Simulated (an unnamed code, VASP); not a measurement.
# Cross-check of Ir (Ir wire along [110], 4 atoms a period) between VASP and the unnamed code, part 2 of 2

One calculation is typed for both programs; each brings its own data sets. How far apart do they land? Of the first pair: The structure shown is the end of the unnamed-code relaxation below.

VASP 6.6.1 and the unnamed code.

So far: The starting structure; the unnamed code: relaxation, PBE.

## 3. VASP: single point, PBE, cell relaxed in part, pair 1

Level of this step: VASP Kohn-Sham DFT of a periodic cell, PBE, VASP PAW PBE potentials, recommended, spin-polarised from a ferromagnetic start; plane waves and PAW (Ir) (VASP).

The same cell, functional, mesh and smearing now go to VASP, with its own data sets.

Lines of VASP's logs that name or quote its potential files are left out.

File INCAR:

```
SYSTEM = Ir
PREC = Accurate
ENCUT = 520
EDIFF = 1E-6
ISMEAR = -1
SIGMA = 0.05
LREAL = .FALSE.
LASPH = .TRUE.
NELM = 150
ALGO = Normal
ISIF = 2
LWAVE = .FALSE.
LCHARG = .FALSE.
ISPIN = 2
MAGMOM = 0.8 0.8 0.8 0.8
LORBIT = 11
LMAXMIX = 4
GGA = PE
NBANDS = 30
```

File POSCAR:

```
Ir
1.0
    8.7350000000      0.0000000000      0.0000000000
    0.0000000000     10.9050000000      0.0000000000
    0.0000000000      0.0000000000      2.5313854637
Ir
4
Direct
    0.4144206218      0.4150663434      0.0000000000
    0.6720756875      0.3655879548      0.5000000000
    0.5855793782      0.5849111776      0.5000000000
    0.3279243125      0.6343895662      0.0000000000
```

File KPOINTS:

```
Automatic mesh
0
G
  1 1 30
  0 0 0
```

PAW data sets: Ir (PBE family, release 64).

Started as:

```
> mpirun -np 1 vasp_std > vasp.out
```

Numbers of over 12 decimals in the logs are rounded to 6 here.

Log:

```text
[banner, memory and clock lines left out]
POSCAR found type information on POSCAR Ir
 POSCAR found :  1 types and       4 ions
 LDA part: xc-table for (Slater+PW92), standard interpolation
 POSCAR, INCAR and KPOINTS ok, starting setup
 FFT: planning ... GRIDC
 FFT: planning ... GRID_SOFT
 FFT: planning ... GRID
 WAVECAR not read
 entering main loop
N       E                     dE             d eps       ncg     rms          rms(c)
DAV:   1     0.284436615224E+03    0.28444E+03   -0.12839E+04  1920   0.945E+02
DAV:   2    -0.161570017157E+00   -0.28460E+03   -0.24683E+03  1926   0.273E+02
DAV:   3    -0.277955014652E+02   -0.27634E+02   -0.25586E+02  2476   0.802E+01
DAV:   4    -0.286746314180E+02   -0.87913E+00   -0.86405E+00  2078   0.174E+01
DAV:   5    -0.286923184637E+02   -0.17687E-01   -0.17677E-01  2460   0.197E+00    0.237E+01
DAV:   6    -0.271775207428E+02    0.15148E+01   -0.30843E+00  2108   0.131E+01    0.106E+01
DAV:   7    -0.270326478719E+02    0.14487E+00   -0.11303E+00  2208   0.716E+00    0.334E+00
DAV:   8    -0.271263635722E+02   -0.93716E-01   -0.82133E-01  2846   0.100E+01    0.353E+00
DAV:   9    -0.270677507396E+02    0.58613E-01   -0.26886E-01  2572   0.579E+00    0.686E-01
DAV:  10    -0.271130746753E+02   -0.45324E-01   -0.61114E-02  2060   0.111E+00    0.183E-01
DAV:  11    -0.271237320711E+02   -0.10657E-01   -0.14921E-02  2004   0.383E-01    0.104E-01
DAV:  12    -0.271238544161E+02   -0.12234E-03   -0.89798E-04  1986   0.153E-01    0.877E-02
DAV:  13    -0.271239409327E+02   -0.86517E-04   -0.40785E-04  1944   0.815E-02    0.508E-02
DAV:  14    -0.271241298792E+02   -0.18895E-03   -0.30403E-04  1938   0.767E-02    0.363E-02
DAV:  15    -0.271242316570E+02   -0.10178E-03   -0.80365E-05  1944   0.493E-02    0.169E-02
DAV:  16    -0.271243088146E+02   -0.77158E-04   -0.48309E-05  1920   0.373E-02    0.100E-02
DAV:  17    -0.271243483132E+02   -0.39499E-04   -0.16055E-05  1904   0.212E-02    0.687E-03
DAV:  18    -0.271243695116E+02   -0.21198E-04   -0.10142E-05  1790   0.171E-02    0.491E-03
DAV:  19    -0.271243731233E+02   -0.36117E-05   -0.52855E-06  1674   0.117E-02    0.323E-03
DAV:  20    -0.271243750071E+02   -0.18838E-05   -0.13276E-06  1602   0.585E-03    0.152E-03
DAV:  21    -0.271243749901E+02    0.16984E-07   -0.55766E-07  1588   0.341E-03
   1 F= -.27124375E+02 E0= -.27094321E+02  d E =-.601073E-01  mag=     1.5234
```

From OUTCAR (step 3):

```text
 ion  position               nearest neighbor table
   1  0.414  0.415  0.000-   4 2.51   2 2.64   2 2.64   3 2.70   3 2.70
   2  0.672  0.366  0.500-   3 2.51   1 2.64   1 2.64
   3  0.586  0.585  0.500-   2 2.51   4 2.64   4 2.64   1 2.70   1 2.70
   4  0.328  0.634  0.000-   1 2.51   3 2.64   3 2.64

The overall configuration has the point symmetry C_1h.
 The point group associated with its full space group is C_2h.

----------------------------------------------------------------------------------------

  volume of cell :     241.1276

  direct lattice vectors                    reciprocal lattice vectors
     8.735000000  0.000000000  0.000000000     0.114481969  0.000000000  0.000000000
     0.000000000 10.905000000  0.000000000     0.000000000  0.091701055  0.000000000
     0.000000000  0.000000000  2.531385464     0.000000000  0.000000000  0.395040587

 Following reciprocal coordinates:
            Coordinates               Weight
  0.000000  0.000000  0.000000      1.000000
  0.000000  0.000000  0.033333      2.000000
  0.000000  0.000000  0.066667      2.000000
  0.000000  0.000000  0.100000      2.000000
  0.000000  0.000000  0.133333      2.000000
  0.000000  0.000000  0.166667      2.000000
[...]
20      -1.1248      0.00058
     21      -0.7635      0.00000
     22      -0.3584      0.00000
     23       0.8284      0.00000
     24       1.6983      0.00000
     25       3.8013      0.00000
     26       4.2315      0.00000
     27       4.9034      0.00000
     28       5.8964      0.00000
     29       6.3257      0.00000
     30       7.0344      0.00000

 k-point    11 :       0.0000    0.0000    0.3333
  band No.  band energies     occupation
      1      -7.7984      1.00000
      2      -7.0249      1.00000
      3      -6.7215      1.00000
      4      -6.4634      1.00000
      5      -5.7782      1.00000
      6      -5.5754      1.00000
      7      -5.0075      1.00000
      8      -4.5155      1.00000
      9      -4.0200      1.00000
     10      -3.9473      1.00000
     11      -3.0589      1.00000
     12      -3.0553      1.00000
     13      -2.8920      1.00000
     14      -2.8000      1.00000
     15      -2.1918      1.00000
     16      -1.8267      0.99862
     17      -1.8132      0.99819
     18      -1.4248      0.18904
     19      -1.4173      0.16701
     20      -0.9615      0.00002
     21      -0.6841      0.00000
     22      -0.1067      0.00000
     23       1.1959      0.00000
     24       2.1090      0.00000
     25       4.2924      0.00000
     26       4.7076      0.00000
     27       5.3728      0.00000
     28       6.3305      0.00000
     29       6.8018      0.00000
     30       7.4298      0.00000

 k-point    12 :       0.0000    0.0000    0.3667
  band No.  band energies     occupation
      1      -7.7435      1.00000
      2      -7.1168      1.00000
      3      -6.9172      1.00000
      4      -6.6894      1.00000
      5      -5.8338      1.00000
      6      -5.6918      1.00000
      7      -5.0233      1.00000
      8      -4.5481      1.00000
      9      -4.1162      1.00000
     10      -4.0488      1.00000
     11      -2.9761      1.00000
     12      -2.7561      1.00000
     13      -2.5737      1.00000
     14      -2.5429      1.00000
     15      -2.0691      0.99999
     16      -1.5904      0.86476
     17      -1.4763      0.39484
     18      -1.2357      0.00528
     19      -1.0929      0.00031
     20      -0.5000      0.00000
     21      -0.4993      0.00000
     22       0.3750      0.00000
     23       1.6224      0.00000
     24       2.5951      0.00000
     25       4.8042      0.00000
     26       5.2104      0.00000
     27       5.8260      0.00000
     28       6.8035      0.00000
     29       7.2780      0.00000
     30       7.3601      0.00000

 k-point    13 :       0.0000    0.0000    0.4000
  band No.  band energies     occupation
      1      -7.7110      1.00000
      2      -7.2443      1.00000
      3      -7.0527      1.00000
      4      -6.8746      1.00000
      5      -5.9100      1.00000
      6      -5.8119      1.00000
      7      -4.9917      1.00000
      8      -4.5996      1.00000
      9      -4.1879      1.00000
     10      -4.1440      1.00000
     11      -2.8806      1.00000
     12      -2.6832      1.00000
     13      -2.3210      1.00000
     14      -2.1962      1.00000
     15      -1.9397      0.99986
     16      -1.4995      0.50945
     17      -1.3455      0.04553
     18      -1.1993      0.00256
     19      -0.6959      0.00000
     20      -0.2970      0.00000
     21       0.1946      0.00000
     22       1.1083      0.00000
     23       2.1247      0.00000
     24       3.1674      0.00000
     25       5.3080      0.00000
     26       5.7356      0.00000
     27       6.1777      0.00000
     28       6.7228      0.00000
     29       7.3161      0.00000
     30       7.6016      0.00000

------------------------ aborting loop because EDIFF is reached ----------------------------------------

  FORCE on cell =-STRESS in cart. coord.  units (eV):
  Direction    XX          YY          ZZ          XY          YZ          ZX
  --------------------------------------------------------------------------------------
  augment   160.57415   158.05152   149.62920     3.26800     0.00000     0.00000
  -------------------------------------------------------------------------------------
  Total        0.0287380      0.1452195      0.2959112      0.0068435      0.0000000      0.0000000
  in kB        0.1909505      0.9649144      1.9661882      0.0454717      0.0000000      0.0000000
  external PRESSURE =       1.0406844 kB  Pullay stress =       0.0000000 kB

 VOLUME and BASIS-vectors are now :
 -----------------------------------------------------------------------------
  energy-cutoff  :      520.00
  volume of cell :      241.13
      direct lattice vectors                 reciprocal lattice vectors
     8.735000000  0.000000000  0.000000000     0.114481969  0.000000000  0.000000000
     0.000000000 10.905000000  0.000000000     0.000000000  0.091701055  0.000000000
     0.000000000  0.000000000  2.531385464     0.000000000  0.000000000  0.395040587

 POSITION                                       TOTAL-FORCE (eV/Angst)
 -----------------------------------------------------------------------------------
      3.61996      4.52630      0.00000        -0.051062     -0.042825      0.000000
      5.87058      3.98674      1.26569         0.032339     -0.020310      0.000000
      5.11504      6.37846      1.26569         0.051062      0.042825      0.000000
      2.86442      6.91802      0.00000        -0.032339      0.020310      0.000000
 -----------------------------------------------------------------------------------
    total drift:                               -0.000000     -0.000000      0.000000

  FREE ENERGIE OF THE ION-ELECTRON SYSTEM (eV)
  ---------------------------------------------------
  free  energy   TOTEN  =       -27.1243749901 eV

  energy  without entropy=      -27.0642676431  energy(sigma->0) =      -27.09432132

 total charge
# of ion       s       p       d       tot
------------------------------------------
    1        0.694   0.552   6.990   8.236
    2        0.700   0.420   7.015   8.135
    3        0.694   0.552   6.990   8.236
    4        0.700   0.420   7.015   8.135
--------------------------------------------------
tot          2.788   1.944  28.010  32.742

 magnetization (x)
# of ion       s       p       d       tot
------------------------------------------
    1        0.004  -0.001   0.363   0.366
    2        0.006   0.011   0.311   0.328
    3        0.004  -0.001   0.363   0.366
    4        0.006   0.011   0.311   0.328
--------------------------------------------------
tot          0.020   0.021   1.348   1.389

[... 3 further parts left out ...]
```

## 4. Comparison

Known differences besides the potentials themselves: the data sets hold 68 valence electrons in the unnamed code (on its default PAW (the set named soft_2) files) and 36 in VASP; the cutoff is 420 eV in the unnamed code and 520 eV in VASP; the unnamed code's pressure holds a Pulay correction, VASP's none; site moments are counted in spheres of each program's own size. Total energies have different zeros and are not compared.

Compared:

```
          quantity  unnamed  VASP  difference
    pressure (GPa)   -0.02  0.10       -0.12
 total moment (μB)    1.53  1.52        0.00
moment on Ir1 (μB)    0.34  0.37       -0.03
moment on Ir3 (μB)    0.34  0.37       -0.03
moment on Ir2 (μB)    0.29  0.33       -0.04
moment on Ir4 (μB)    0.29  0.33       -0.04
```

Forces (eV/Å; atoms numbered as in POSCAR):

```
atom       unnamed x, y, z           VASP x, y, z
 Ir1   0.000, 0.002, 0.000  -0.051, -0.043, 0.000
 Ir2  -0.004, 0.006, 0.000   0.032, -0.020, 0.000
 Ir3  0.000, -0.002, 0.000    0.051, 0.043, 0.000
 Ir4  0.004, -0.006, 0.000   -0.032, 0.020, 0.000
```

The forces differ by 33 meV/Å r.m.s., where the r.m.s. force is 0.003 eV/Å in the unnamed code and 0.031 eV/Å in VASP: the atoms lie near their places of rest in the unnamed code, so a percentage would say little (all taken over all components).

## 5. The unnamed code: relaxation, PBE

The two programs are compared at the cell with which this relaxation starts, whose forces are those of its first step. The cell compared in this pair holds 260.67 Å³, against 241.13 Å³ for the pair before.

The structure compared here is the start of the unnamed-code relaxation; VASP solves that cell, so the two are compared at the walk's first step.

This is the run of step 2 again, met here at its other cell.

## 6. VASP: single point, PBE, start cell, pair 2

The same cell, functional, mesh and smearing now go to VASP, with its own data sets.

File INCAR:

```
SYSTEM = Ir
PREC = Accurate
ENCUT = 520
EDIFF = 1E-6
ISMEAR = -1
SIGMA = 0.05
LREAL = .False.
LASPH = .True.
NELM = 150
ALGO = Normal
ISIF = 2
LWAVE = .False.
LCHARG = .False.
ISPIN = 2
MAGMOM = 0.8 0.8 0.8 0.8
LORBIT = 11
LMAXMIX = 4
GGA = PE
NBANDS = 30
```

File POSCAR:

```
Ir
1.0
    8.7350000000      0.0000000000      0.0000000000
    0.0000000000     10.9050000000      0.0000000000
    0.0000000000      0.0000000000      2.7365032432
Ir
4
Direct
    0.3892386950      0.4372537020      0.0000000000
    0.6107613050      0.3117835860      0.5000000000
    0.6107613050      0.5627238190      0.5000000000
    0.3892386950      0.6881939350      0.0000000000
```

File KPOINTS:

```
Automatic mesh
0
Gamma
  1 1 30
  0 0 0
```

Started as:

```
> mpirun -np 1 vasp_std > vasp.out
```

Log:

```text
[... set-up lines as in an earlier step ...]
 entering main loop
N       E                     dE             d eps       ncg     rms          rms(c)
DAV:   1     0.264507960514E+03    0.26451E+03   -0.12613E+04  1920   0.936E+02
DAV:   2     0.136973655317E+01   -0.26314E+03   -0.22519E+03  1938   0.260E+02
DAV:   3    -0.266856608862E+02   -0.28055E+02   -0.25736E+02  2508   0.781E+01
DAV:   4    -0.276038546057E+02   -0.91819E+00   -0.90232E+00  2112   0.180E+01
[...]
DAV:  18    -0.259189634618E+02   -0.10348E-04   -0.13801E-05  1890   0.243E-02    0.268E-03
DAV:  19    -0.259189678114E+02   -0.43496E-05   -0.65828E-06  1740   0.166E-02    0.191E-03
DAV:  20    -0.259189684814E+02   -0.67001E-06   -0.50657E-06  1736   0.141E-02
   1 F= -.25918968E+02 E0= -.25884839E+02  d E =-.682595E-01  mag=     2.2744
```

From OUTCAR (step 6):

```text
 POSITION                                       TOTAL-FORCE (eV/Angst)
 -----------------------------------------------------------------------------------
      3.40000      4.76825      0.00000         1.986095      0.851212      0.000000
      5.33500      3.40000      1.36825        -1.324761      2.274308      0.000000
      5.33500      6.13650      1.36825        -1.986095     -0.851212      0.000000
      3.40000      7.50475      0.00000         1.324761     -2.274308      0.000000
 -----------------------------------------------------------------------------------
    total drift:                               -0.000000      0.000000      0.000000

  FREE ENERGIE OF THE ION-ELECTRON SYSTEM (eV)
  ---------------------------------------------------
  free  energy   TOTEN  =       -25.9189684814 eV

  energy  without entropy=      -25.8507089593  energy(sigma->0) =      -25.88483872

 magnetization (x)
# of ion       s       p       d       tot
------------------------------------------
    1        0.005  -0.003   0.504   0.506
    2        0.010   0.010   0.514   0.534
    3        0.005  -0.003   0.504   0.506
    4        0.010   0.010   0.514   0.534
--------------------------------------------------
tot          0.030   0.013   2.037   2.080
```

## 7. Side by side

What differs besides the data sets and the points named for the pairs above, as far as they apply: the data sets hold 68 valence electrons in the unnamed code (on its default PAW (the set named soft_2) files) and 36 in VASP. Total energies have different zeros and are not compared.

Forces (eV/Å; atoms numbered as in POSCAR):

```
atom        unnamed x, y, z           VASP x, y, z
 Ir1    2.014, 0.857, 0.000    1.986, 0.851, 0.000
 Ir2   -1.340, 2.293, 0.000   -1.325, 2.274, 0.000
 Ir3  -2.014, -0.857, 0.000  -1.986, -0.851, 0.000
 Ir4   1.340, -2.293, 0.000   1.325, -2.274, 0.000
```

The forces differ by 15 meV/Å r.m.s., which is 1.1 % of the r.m.s. force of 1.390 eV/Å (both taken over all components). Moments aren't recorded for both runs of this pair, so they may hold unlike magnetic states.

## 8. Summary of results

| Property | Result |
| --- | --- |
| r.m.s. force difference (single point, PBE, cell relaxed in part, pair 1) | 33 meV/Å |
| r.m.s. force difference (single point, PBE, start cell, pair 2) | 1.1 % of the r.m.s. force |

The r.m.s. force difference is 33 meV/Å (single point, PBE, cell relaxed in part, pair 1), beyond the 12 meV/Å picked in this series as the mark of a large difference. The data sets hold unlike numbers of valence electrons (68 in the unnamed code and 36 in VASP), so part of the differences may come from the potentials. What causes the difference of the single point, PBE, cell relaxed in part, pair 1 pair stays open here. How closely two codes agree says nothing of how well the functional describes the real material.

[Lines on the potential files, build, host, timing and source positions are cut from VASP's logs without a mark.]

[Logs are printed without paths, hosts, clocks, repeated set-up lines and the standing remarks that a program may print on its own settings, such as how far it seeks lower states.]

[Hosts, paths, dates, database ids (printed as entryN), source tags and the programs' standing remarks are cut or masked in the printed files.]

[VASP runs that did not converge can be left out without a line of their own.]
